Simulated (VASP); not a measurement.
The system is CaSi2Sb2.

```
CELL_PARAMETERS angstrom
4.09462 0.00000 0.00000
-2.04731 3.54604 0.00000
0.00000 0.00000 7.26814
ATOMIC_POSITIONS crystal
Ca 0.00000 0.00000 0.00000
Si 0.33333 0.66667 0.29101
Si 0.66667 0.33333 0.70899
Sb 0.33333 0.66667 0.62565
Sb 0.66667 0.33333 0.37435
```

The cell was built by a generator and needn't be a form met in nature.

The cell isn't the ideal one: species swapped into the Y2SeO2 type (P-3m1, No. 164).

```yaml
Program: VASP 6.6.1
Task: relaxation of cell and atoms
Functional: PBE
Potentials_or_basis: VASP PAW PBE potentials, release 64 (Ca_sv, Si, Sb)
Cutoff: 600 eV
k_mesh: 6 × 6 × 4
Occupations: gaussian, width 0.1 eV
Spin: no spin polarisation
```

At the start: pressure 29.9 GPa; volume 21.11 Å³/atom.

Where does the relaxation end?

Over 28 steps the energy falls by 833.6 meV/atom and the volume is 25.62 Å³/atom (+21.4 %); space group P-3m1 (No. 164, to 0.05 Å).

The path:
| step | energy change (eV) | largest force (eV/Å) | pressure (GPa) | volume (Å³) |
| --- | --- | --- | --- | --- |
| 1 | 0.0000 | 3.8338 | 29.94 | 105.53 |
| 2 | -2.5470 | 0.2465 | -6.63 | 177.86 |
| 3 | -3.3954 | 0.5809 | -0.75 | 144.63 |
| 4 | -3.3952 | 0.5583 | -1.02 | 145.50 |
| 5 | -3.4733 | 0.4934 | -0.79 | 143.16 |
| 6 | -3.6472 | 0.2943 | 0.05 | 136.14 |
| 7 | -3.7650 | 0.1517 | 3.45 | 122.07 |
| 8 | -3.8074 | 0.2401 | 3.13 | 122.27 |
| 9 | -3.9273 | 0.3713 | 2.45 | 122.74 |
| 10 | -4.0778 | 0.4175 | 1.56 | 123.03 |
| 11 | -4.0995 | 0.3801 | 0.79 | 124.82 |
| 12 | -4.1140 | 0.3328 | -0.41 | 127.96 |
| 13 | -4.1252 | 0.2660 | -0.35 | 127.91 |
| 14 | -4.1367 | 0.1544 | -0.15 | 127.77 |
| 15 | -4.1426 | 0.1315 | 0.05 | 127.34 |
| 16 | -4.1462 | 0.0983 | 0.38 | 126.70 |
| 17 | -4.1490 | 0.0731 | 0.01 | 127.69 |
| 18 | -4.1493 | 0.0618 | -0.17 | 128.19 |
| 19 | -4.1513 | 0.0781 | -0.17 | 128.20 |
| 20 | -4.1548 | 0.1445 | -0.13 | 128.22 |
| 21 | -4.1537 | 0.1435 | 0.08 | 128.23 |
| 22 | -4.1559 | 0.1730 | -0.07 | 128.23 |
| 23 | -4.1571 | 0.1694 | -0.06 | 128.20 |
| 24 | -4.1602 | 0.1497 | -0.03 | 128.12 |
| 25 | -4.1635 | 0.0837 | 0.03 | 127.96 |
| 26 | -4.1657 | 0.0709 | -0.02 | 127.99 |
| 27 | -4.1681 | 0.0246 | -0.13 | 128.10 |
| 28 | -4.1681 | 0.0323 | -0.12 | 128.08 |

Final structure:
```
CELL_PARAMETERS angstrom
4.95989 0.00000 0.00000
-2.47994 4.29539 0.00000
0.00000 0.00000 6.01195
ATOMIC_POSITIONS crystal
Ca 0.00000 0.00000 0.00000
Si 0.33333 0.66667 0.25651
Si 0.66667 0.33333 0.74349
Sb 0.33333 0.66667 0.72340
Sb 0.66667 0.33333 0.27660
```

Caveat: the volume moved by over 15 % at a fixed basis, so the end points are rough.

Time and hardware: the PBE cell relaxation behind this (5 atoms in its input) took 20 min (wall time) on one MPI rank of Intel Xeon Platinum 8488C (Sapphire Rapids). Launch command: `mpirun -np 1 vasp_std > vasp.out`. The host was shared with other jobs, which can slow a run.
